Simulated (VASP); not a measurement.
The input files of a VASP run:

**KPOINTS**
```
Automatic mesh
0
Gamma
8 8 6
0 0 0
```

**POSCAR**
```
YB2
1
    3.3008400000     0.0000000000     0.0000000000
   -1.6504200000     2.8586110000     0.0000000000
    0.0000000000     0.0000000000     3.8625000000
Y B
1 2
Direct
  0.0000000000   0.0000000000   0.0000000000
  0.3333330000   0.6666670000   0.5000000000
  0.6666670000   0.3333330000   0.5000000000
```

### INCAR
```
SYSTEM = YB2
PREC = Accurate
ENCUT = 520
EDIFF = 1E-6
NELM = 100
ALGO = Normal
LREAL = .FALSE.
LASPH = .TRUE.
ISMEAR = 1
SIGMA = 0.1
GGA = PE
LMAXMIX = 4
LWAVE = .FALSE.
LCHARG = .FALSE.
ISIF = 2
IBRION = 0
NSW = 3
TEBEG = 300
```

POTCAR, in this order: Y_sv B (PBE.64 set). Program: vasp_std.

### Question
What happens when VASP runs on this input?

### Answer
There is a fault: molecular dynamics (IBRION = 0) was asked for without POTIM. VASP stops with an error: Fatal error! IBRION=0, but no entry for POTIM on file INCAR. MUST be specified! ----> I REFUSE TO CONTINUE WITH THIS SICK JOB ... BYE!!! <----



To mend it, set POTIM to the time step in fs (1 to 2 fs suits most solids). The plain static run on this cell (PBE GGA, plane waves, VASP's PBE PAW potentials (set 64)) converges, and its OSZICAR ends with
```
   1 F= -.21587616E+02 E0= -.21587112E+02  d E =-.151188E-02
```

The structure comes from a computed database's YB2 entry (P6/mmm); how it stands against other phases isn't given here. The cell was not relaxed at this level.
